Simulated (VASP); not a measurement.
These are PBE GGA, VASP's PBE PAW potentials (set 64) (plane waves; VASP 6.6.1) values and carry that method's errors.

The input files of a VASP run:

INCAR:
```
LWAVE=F
ISIF=2   ! forces and stress, cell fixed
LASPH=T   ! aspherical one-centre terms
GGA=PE
SIGMA=0.05
SYSTEM=ZrO2
PREC=Accurate
ISMEAR=-1   ! Fermi-Dirac
EDIFF=1E-6
LCHARG=F
LMAXMIX=4   ! l cut-off of mixed one-centre charges
NELM=100   ! most electronic steps
ALGO=Normal
ENCUT=400
LREAL=F
```

**KPOINTS**
```
Automatic mesh
0
Gamma
3 3 3
0 0 0
```

### POSCAR
```
ZrO2
1
    5.1086350000     0.0000000000     0.0000000000
    0.0000000000     5.1821030000     0.0000000000
   -0.8661750000     0.0000000000     5.2113050000
Zr O
4 8
Direct
  0.7236900000   0.9578500000   0.7904000000
  0.2763100000   0.0421500000   0.2096000000
  0.2763100000   0.4578500000   0.7096000000
  0.7236900000   0.5421500000   0.2904000000
  0.0692100000   0.1662900000   0.8438300000
  0.9307900000   0.8337100000   0.1561700000
  0.9307900000   0.6662900000   0.6561700000
  0.0692100000   0.3337100000   0.3438300000
  0.5507000000   0.2574200000   0.0214000000
  0.4493000000   0.7425800000   0.9786000000
  0.4493000000   0.7574200000   0.4786000000
  0.5507000000   0.2425800000   0.5214000000
```

POTCAR, in this order: Zr_sv O (PBE.64 set). Program: vasp_std.

At this cut-off the stress carries a Pulay error, which pulls relaxed volumes low.

### Question
Predict the energy per atom (σ→0), pressure, largest force.

### Answer

The energy per atom (σ→0) is -9.589 eV/atom and the pressure is 4.65 GPa. The largest force is 0.215 eV/Å.

### OSZICAR
```
...
DAV:  10    -0.115072840557E+03   -0.84374E-03   -0.30086E-02  1368   0.939E-01    0.280E-01
DAV:  11    -0.115073698395E+03   -0.85784E-03   -0.34839E-03  1544   0.312E-01    0.826E-02
DAV:  12    -0.115073702580E+03   -0.41844E-05   -0.90567E-04  1312   0.131E-01    0.530E-02
DAV:  13    -0.115073712663E+03   -0.10083E-04   -0.41035E-04  1328   0.947E-02    0.421E-02
DAV:  14    -0.115073704260E+03    0.84034E-05   -0.57080E-05  1312   0.381E-02    0.532E-03
DAV:  15    -0.115073705787E+03   -0.15274E-05   -0.76472E-06  1312   0.119E-02    0.423E-03
DAV:  16    -0.115073705966E+03   -0.17895E-06   -0.58117E-07   832   0.431E-03
   1 F= -.11507371E+03 E0= -.11507371E+03  d E =-.234048E-10
```

The structure comes from a computed database's entry for monoclinic ZrO2 (P2_1/c). The cell was not relaxed at this level.
